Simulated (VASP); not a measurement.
Computed with PBE GGA, VASP's PBE PAW potentials (set 64) (plane waves; VASP 6.6.1).

The input files of a VASP run:

**KPOINTS**
```
Automatic
0
G
1 1 1
```

### INCAR
```
# general
SYSTEM =TiO2
PREC   =Accurate
ENCUT  =400
LREAL  =.False.
LASPH  =.True.

# electronic loop
EDIFF  =1E-6
NELM   =100
ALGO   =Normal
LMAXMIX=4

# smearing
ISMEAR =-1
SIGMA  =0.02

# functional
GGA    =PE

# ions
ISIF   =2

# output
LWAVE  =.False.
LCHARG =.False.
```

**POSCAR**
```
TiO2
1
    4.5179630000     0.0000000000     0.0000000000
    0.0000000000     4.5179630000     0.0000000000
    0.0000000000     0.0000000000     2.9065360000
Ti O
2 4
Direct
  0.5000000000   0.5000000000   0.0000000000
  0.0000000000   0.0000000000   0.5000000000
  0.6956800000   0.6956800000   0.5000000000
  0.3043200000   0.3043200000   0.5000000000
  0.8043200000   0.1956800000   0.0000000000
  0.1956800000   0.8043200000   0.0000000000
```

POTCAR, in this order: Ti_sv O (PBE.64 set). Program: vasp_std.

The run wrote:

OSZICAR:
```
       N       E                     dE             d eps       ncg     rms          rms(c)
DAV:   1     0.624586424836E+03    0.62459E+03   -0.21731E+04    56   0.171E+03
DAV:   2     0.865281514868E+01   -0.61593E+03   -0.59597E+03    76   0.538E+02
DAV:   3    -0.622830942699E+02   -0.70936E+02   -0.70564E+02    72   0.194E+02
DAV:   4    -0.676335495788E+02   -0.53505E+01   -0.53367E+01    88   0.467E+01
DAV:   5    -0.678130484449E+02   -0.17950E+00   -0.17945E+00    72   0.608E+00    0.358E+01
DAV:   6    -0.470158785175E+02    0.20797E+02   -0.11633E+02    60   0.998E+01    0.101E+01
DAV:   7    -0.473110476017E+02   -0.29517E+00   -0.72018E+00    68   0.195E+01    0.691E+00
DAV:   8    -0.473671883859E+02   -0.56141E-01   -0.13369E+00    72   0.104E+01    0.304E+00
DAV:   9    -0.473482648277E+02    0.18924E-01   -0.10860E+00    56   0.945E+00    0.178E+00
DAV:  10    -0.473181909597E+02    0.30074E-01   -0.28042E-01    64   0.427E+00    0.462E-01
DAV:  11    -0.473188960960E+02   -0.70514E-03   -0.17755E-02    60   0.129E+00    0.101E-01
DAV:  12    -0.473190895989E+02   -0.19350E-03   -0.36178E-03    88   0.354E-01    0.736E-02
DAV:  13    -0.473190210678E+02    0.68531E-04   -0.34676E-04    72   0.183E-01    0.197E-02
DAV:  14    -0.473190289660E+02   -0.78982E-05   -0.29596E-05    72   0.380E-02    0.525E-03
DAV:  15    -0.473190290541E+02   -0.88106E-07   -0.24661E-06    56   0.143E-02
   1 F= -.47319029E+02 E0= -.47319029E+02  d E =-.937997E-11
```

### OUTCAR
```
------------------------ aborting loop because EDIFF is reached ----------------------------------------
  FORCE on cell =-STRESS in cart. coord.  units (eV):
  Direction    XX          YY          ZZ          XY          YZ          ZX
  --------------------------------------------------------------------------------------
  Total        7.6301477      7.6301477     15.8411004      0.0000000      0.0000000      0.0000000
  in kB      206.0546780    206.0546780    427.7941910      0.0000000      0.0000000      0.0000000
  external PRESSURE =     279.9678490 kB  Pullay stress =       0.0000000 kB
  volume of cell :       59.33
      direct lattice vectors                 reciprocal lattice vectors
     4.517963000  0.000000000  0.000000000     0.221338687  0.000000000  0.000000000
     0.000000000  4.517963000  0.000000000     0.000000000  0.221338687  0.000000000
     0.000000000  0.000000000  2.906536000     0.000000000  0.000000000  0.344052164
 POSITION                                       TOTAL-FORCE (eV/Angst)
 -----------------------------------------------------------------------------------
      2.25898      2.25898      0.00000        -0.000000      0.000000      0.000000
      0.00000      0.00000      1.45327        -0.000000      0.000000      0.000000
      3.14306      3.14306      1.45327        -3.864219     -3.864219      0.000000
      1.37491      1.37491      1.45327         3.864219      3.864219     -0.000000
      3.63389      0.88407      0.00000         3.864219     -3.864219      0.000000
      0.88407      3.63389      0.00000        -3.864219      3.864219     -0.000000
 -----------------------------------------------------------------------------------
    total drift:                               -0.000000      0.000000      0.000000
  FREE ENERGIE OF THE ION-ELECTRON SYSTEM (eV)
  ---------------------------------------------------
  free  energy   TOTEN  =       -47.3190290541 eV

  energy  without entropy=      -47.3190290541  energy(sigma->0) =      -47.31902905
```
(Selected blocks of OUTCAR.)

### OUTCAR
```
 val. band max:        6.1297158683   @ k =   0.0000   0.0000   0.0000

 cond. band min:       7.2193029379   @ k =   0.0000   0.0000   0.0000


 Fermi energy:         6.6393816944

 k-point     1 :       0.0000    0.0000    0.0000
  band No.  band energies     occupation
      1     -51.7291      2.00000
      2     -51.7071      2.00000
      3     -28.1838      2.00000
      4     -28.1838      2.00000
      5     -27.8955      2.00000
      6     -27.8955      2.00000
      7     -27.6526      2.00000
      8     -27.6122      2.00000
      9     -12.3907      2.00000
     10     -11.0860      2.00000
     11     -10.2594      2.00000
     12     -10.2594      2.00000
     13      -0.1131      2.00000
     14       0.1732      2.00000
     15       0.4643      2.00000
     16       1.8208      2.00000
     17       1.8208      2.00000
     18       3.3839      2.00000
     19       3.3839      2.00000
     20       3.9763      2.00000
     21       5.4128      2.00000
     22       5.7220      2.00000
     23       5.7220      2.00000
     24       6.1297      2.00000
     25       7.2193      0.00000
     26       7.6133      0.00000
     27       7.6952      0.00000
     28       7.7825      0.00000
```

At this cut-off the stress carries a Pulay error, which pulls relaxed volumes low.

The structure is rutile TiO2 from a computed database, with the cell scaled to a compressed volume; how it stands against other phases isn't given here. The cell was not relaxed at this level. The k-mesh is coarse (spacing up to 2.16 per Å, 2π included), and Γ alone is far too few k-points for this six-atom cell: the energy, gap and stress are not converged, and the large forces on the oxygen atoms are mainly an artefact of the mesh. The run is one of a series of settings (KPOINTS 1×1×1 Γ-centred mesh against the base run), some of them coarse on purpose.
